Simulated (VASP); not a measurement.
Method: PBE GGA, VASP's PBE PAW potentials (set 64) (plane waves; VASP).

A VASP calculation is set up with these files.

POSCAR:
```
Ga35MgN35
21.1125680
  0.2305886187  -0.3993911976   0.0000000000
  0.2305886187   0.3993911976   0.0000000000
  0.0000000000   0.0000000000   0.4999999991
Ga N Mg
35 35 1
direct
  0.2218665466   0.1127820933   0.2505235284
  0.1108590604   0.2221757337   0.9995873654
  0.2216717847   0.1102058704   0.7500172741
  0.1127177272   0.2361402889   0.5028947290
  0.2281875024   0.4470371524   0.2543670315
  0.1109598214   0.5551589711   0.9995814619
  0.2225910318   0.4445166704   0.7516586424
  0.1125907978   0.5430690372   0.5031311277
  0.2217294562   0.7752747719   0.2505094499
  0.1111515194   0.8888029835   0.0012336565
  0.2217230674   0.7780219979   0.7501022629
  0.1104434879   0.8884327828   0.4996614973
  0.5541736665   0.1102999559   0.2501722084
  0.4441386796   0.2219935741   0.9996155120
  0.5543328668   0.1104061411   0.7497433874
  0.4447527018   0.2233627151   0.4996883517
  0.5575881837   0.4443341951   0.2500664782
  0.4457551239   0.5560647368   0.9983071878
  0.5532233727   0.4449089077   0.7488718727
  0.5575237563   0.7797147666   0.2500836105
  0.4441721588   0.8885862343   0.9996451480
  0.5532695496   0.7748203178   0.7489009283
  0.4446615279   0.8876570179   0.4996358382
  0.8905751926   0.1123615242   0.2497383129
  0.7771273669   0.2217941362   0.0004931728
  0.8869794279   0.1099071314   0.7501406768
  0.7755232258   0.2210542477   0.4992738917
  0.8907437783   0.4446051075   0.2497862918
  0.7777156358   0.5552290261   0.9995860885
  0.8870078626   0.4435193126   0.7501623439
  0.7769991241   0.5541732913   0.4993346307
  0.8891223977   0.7777698610   0.2498730380
  0.7776827493   0.8889213909   0.9995615556
  0.8881581811   0.7772458498   0.7493500257
  0.7771073704   0.8894402271   0.4993619409
  0.2202149620   0.1154234355   0.4397817682
  0.1111595573   0.2222614591   0.1868131471
  0.2217947252   0.1102831900   0.9384156117
  0.1095784177   0.2205482743   0.6920826220
  0.1113684421   0.5550474899   0.1868928590
  0.2221022609   0.4442324115   0.9399006497
  0.1095885903   0.5555756809   0.6922984556
  0.2201033161   0.7710806046   0.4397749127
  0.1122316800   0.8892614246   0.1900052826
  0.2218147034   0.7779722714   0.9384837966
  0.1104964588   0.8884786277   0.6877642722
  0.5527623612   0.1095571415   0.4383814887
  0.4437757712   0.2216155782   0.1876814670
  0.5552567118   0.1108416548   0.9381488486
  0.4435403240   0.2214378321   0.6883523267
  0.5582742108   0.4403822038   0.4361051760
  0.4515679592   0.5590098187   0.1850174873
  0.5561535692   0.4435444941   0.9376404622
  0.4417824923   0.5541335450   0.6917058545
  0.5583677866   0.7843640667   0.4361063852
  0.4437206719   0.8885909536   0.1876976974
  0.5561390684   0.7790182479   0.9376523523
  0.4435393629   0.8885617857   0.6883204418
  0.8908597052   0.1138685560   0.4382116220
  0.7770119699   0.2216924647   0.1888772142
  0.8881412002   0.1110779035   0.9382690420
  0.7763345121   0.2213899066   0.6877028159
  0.8908432576   0.4435651034   0.4382433909
  0.7801902324   0.5558992163   0.1875953402
  0.8881877519   0.4435378682   0.9383047514
  0.7768090212   0.5550395037   0.6879647481
  0.8887679915   0.7776486728   0.4382358981
  0.7800616364   0.8905621683   0.1875746693
  0.8891929256   0.7778353021   0.9380017147
  0.7768481712   0.8882014947   0.6879902550
  0.4417505178   0.5541246260   0.4965296535
```

**KPOINTS**
```
Regular mesh
0
Gamma
1 1 1
```

### INCAR
```
# general
SYSTEM      =  Ga35MgN35
PREC        =  Normal
ENCUT       =  400   # plane-wave cut-off (eV)
LREAL       =  Auto   # projection in real space or not
LASPH       =  .True.   # aspherical one-centre terms
ISYM        =  0
NELECT      =  284.0

# electronic loop
EDIFF       =  1E-6
NELM        =  100   # most electronic steps
NELMIN      =  4
ALGO        =  Fast   # Davidson, then RMM-DIIS
LMAXMIX     =  4

# smearing
ISMEAR      =  0   # Gaussian
SIGMA       =  0.05   # width (eV)

# functional
GGA         =  PE   # PBE

# spin
ISPIN       =  2   # spin-polarised
MAGMOM      =  71*0.0282
NUPDOWN     =  2

# output
LWAVE       =  .False.
LCHARG      =  .False.
LORBIT      =  11

# other
LHYPERFINE  =  .True.
```

POTCAR, in this order: Ga N Mg (PBE.64 set). Program: vasp_gam. Read from the step before: WAVECAR.

Output

### OSZICAR
```
       N       E                     dE             d eps       ncg     rms          rms(c)
DAV:   1    -0.413005489930E+03   -0.41301E+03   -0.83496E-07   480   0.257E-03    0.715E-04
RMM:   2    -0.413005489918E+03    0.11854E-07   -0.23331E-07   379   0.115E-03    0.385E-04
RMM:   3    -0.413005489901E+03    0.17615E-07   -0.19954E-08   175   0.468E-04    0.198E-04
RMM:   4    -0.413005489894E+03    0.66175E-08   -0.18279E-08   128   0.486E-04
   1 F= -.41300549E+03 E0= -.41300549E+03  d E =-.684006E-11  mag=     2.0000
```

**OUTCAR**
```
------------------------ aborting loop because EDIFF is reached ----------------------------------------
  FORCE on cell =-STRESS in cart. coord.  units (eV):
  Direction    XX          YY          ZZ          XY          YZ          ZX
  --------------------------------------------------------------------------------------
  Total       11.6073388     10.4070300     11.3409087     -1.3653954      0.7991733     -1.3105877
  in kB       21.4577265     19.2387942     20.9651945     -2.5241170      1.4773793     -2.4227976
  external PRESSURE =      20.5539051 kB  Pullay stress =       0.0000000 kB
  volume of cell :      866.68
      direct lattice vectors                 reciprocal lattice vectors
     4.868317893 -8.432173817  0.000000000     0.102704879 -0.059296690  0.000000000
     4.868317893  8.432173817  0.000000000     0.102704879  0.059296690  0.000000000
     0.000000000  0.000000000 10.556283981     0.000000000  0.000000000  0.094730305
 POSITION                                       TOTAL-FORCE (eV/Angst)
 -----------------------------------------------------------------------------------
      1.62918     -0.91982      2.64460         0.003471      0.002559      0.001473
      1.62132      0.93864     10.55193         0.003280      0.001416     -0.024197
      1.61569     -0.93990      7.91740        -0.004454      0.000732     -0.000617
      1.69835      1.04072      5.30870         0.005721     -0.000598     -0.002903
      3.28721      1.84538      2.68517        -0.000460      0.007243      0.006443
      3.24288      3.74556     10.55187         0.004784     -0.002456     -0.012132
      3.24769      1.87132      7.93472        -0.002392     -0.000521      0.000520
      3.19196      3.62987      5.31120        -0.002207     -0.002719      0.002758
      4.85373      4.66759      2.64445         0.002643     -0.000620      0.000750
      4.86810      6.55729      0.01302        -0.000596     -0.000803      0.002811
      4.86708      4.69081      7.91829        -0.002130      0.000558      0.000813
      4.86285      6.56014      5.27457         0.001801     -0.000779      0.008143
      3.23487     -3.74282      2.64089         0.002161      0.001042      0.003291
      3.24294     -1.87317     10.55223        -0.000219      0.001626      0.001532
      3.23616     -3.74327      7.91450         0.001301      0.000919     -0.001196
      3.25260     -1.86680      5.27485        -0.001310      0.000125      0.001403
      4.87768     -0.95498      2.63977         0.000795     -0.000097     -0.003845
      4.87718      0.93015     10.53841         0.001324     -0.000075      0.005135
      4.85923     -0.91333      7.90530        -0.000016      0.004906      0.004158
      6.51010      1.87355      2.63995         0.002004      0.001316      0.000639
      6.48829      3.74738     10.55254        -0.004066     -0.000269      0.002493
      6.46556      1.86815      7.90561        -0.007603     -0.002810     -0.003790
      6.48615      3.73541      5.27430        -0.000767      0.001100      0.001171
      4.88261     -6.56203      2.63631         0.003631      0.002300     -0.001826
      4.86307     -4.68267      0.00521        -0.001646      0.000403      0.000300
      4.85316     -6.55241      7.91870         0.003512     -0.001048     -0.001429
      4.85166     -4.67538      5.27048        -0.002483      0.006612     -0.000161
      6.50090     -3.76192      2.63682         0.003689      0.000906     -0.000357
      6.48920     -1.87605     10.55191        -0.003859     -0.005729      0.003120
      6.47743     -3.73957      7.91893        -0.001628     -0.000558     -0.003093
      6.48057     -1.87891      5.27112        -0.000295     -0.004625     -0.008108
      8.11496     -0.93894      2.63773        -0.001022      0.000036      0.000405
      8.11356      0.93798     10.55166         0.003006     -0.003964      0.002605
      8.10772     -0.93523      7.91035        -0.001459      0.000218     -0.000986
      8.11328      0.94721      5.27141         0.002503     -0.003695     -0.007932
      1.63399     -0.88362      4.64246         0.001065      0.002054      0.002527
      1.62320      0.93683      1.97205         0.004306      0.001227      0.003457
      1.61666     -0.94028      9.90618        -0.001197      0.001327      0.000576
      1.60716      0.93572      7.30582        -0.002201     -0.001552      0.003612
      3.24432      3.74118      1.97289         0.001709      0.001793      0.000710
      3.24393      1.87304      9.92186         0.001376     -0.001004      0.002912
      3.23823      3.76064      7.30810        -0.000580      0.000463     -0.001765
      4.82540      4.64594      4.64239        -0.000378      0.000018      0.000951
      4.87559      6.55205      2.00575         0.000627      0.000746      0.000253
      4.86728      4.68962      9.90690         0.000942     -0.001909      0.000742
      4.86333      6.56008      7.26023        -0.002960      0.002345      0.000116
      3.22438     -3.73718      4.62768        -0.001798      0.000071      0.001944
      3.23934     -1.87329      1.98122        -0.000597     -0.003401     -0.002403
      3.24278     -3.74739      9.90337        -0.002659      0.000995     -0.000829
      3.23733     -1.87281      7.26644        -0.002342      0.000885     -0.000884
      4.86178     -0.99409      4.60365        -0.000581      0.000893      0.003557
      4.91981      0.90597      1.95310         0.001296     -0.000214      0.000597
      4.86685     -0.94954      9.89800         0.001999     -0.001394     -0.000527
      4.84844      0.94736      7.30184        -0.000346      0.000669      0.001641
      6.53685      1.90564      4.60366        -0.004795      0.000689      0.002414
      6.48612      3.75122      1.98139         0.001145      0.000270      0.000296
      6.49997      1.87936      9.89812         0.001802     -0.000274     -0.001325
      6.48509      3.75251      7.26611        -0.000013     -0.000010      0.001023
      4.89134     -6.55172      4.62589        -0.000069     -0.002079      0.001822
      4.86201     -4.68255      1.99384         0.001132      0.000937      0.001669
      4.86452     -6.55233      9.90463        -0.001323     -0.002754     -0.001196
      4.85724     -4.67939      7.25959        -0.001253      0.002067      0.000398
      6.49632     -3.77153      4.62622         0.002455     -0.002479      0.002326
      6.50451     -1.89126      1.98031         0.003453     -0.000506      0.000776
      6.48326     -3.74937      9.90501         0.001537      0.000259     -0.000065
      6.48386     -1.87000      7.26235        -0.000671      0.001922     -0.000380
      8.11265     -0.93698      4.62614        -0.002384     -0.000536      0.000990
      8.13313      0.93176      1.98009         0.002601     -0.000994     -0.000802
      8.11562     -0.93899      9.90181        -0.003518     -0.001347     -0.000766
      8.10599      0.93895      7.26262        -0.000845     -0.000479     -0.002004
      4.84824      0.94756      5.24151        -0.003946     -0.001346      0.000243
 -----------------------------------------------------------------------------------
    total drift:                                0.105217     -0.034377     -0.495557
  FREE ENERGIE OF THE ION-ELECTRON SYSTEM (eV)
  ---------------------------------------------------
  free  energy   TOTEN  =      -413.0054898941 eV

  energy  without entropy=     -413.0054898941  energy(sigma->0) =     -413.00548989

 total charge

# of ion       s       p       d       tot
------------------------------------------
    1        0.999   1.347   0.357   2.703
    2        1.000   1.361   0.364   2.725
    3        1.001   1.363   0.363   2.727
    4        1.036   1.180   0.254   2.470
    5        1.076   1.170   0.235   2.481
    6        1.000   1.360   0.364   2.724
    7        1.000   1.369   0.371   2.740
    8        1.037   1.180   0.255   2.472
    9        0.999   1.346   0.357   2.702
   10        1.001   1.350   0.358   2.709
   11        1.001   1.363   0.363   2.728
   12        1.002   1.309   0.338   2.649
   13        1.001   1.352   0.359   2.712
...
```
(Selected blocks of OUTCAR.)

At this cut-off the stress carries a Pulay error, which pulls relaxed volumes low. The cell is charged, with a uniform compensating background.  The supercell is sampled at Γ alone, which is coarse: total energies, pressure and levels can be off, energies of defects by several tenths of an eV.

The cell is a supercell with a defect, built from GaN (wurtzite): Mg_Ga-vac_N, charge -2. NUPDOWN holds it in a triplet (2 μB), which needn't be its ground state: an empty spin-down level lies below the highest filled spin-up level, and the singlet may be lower in energy.
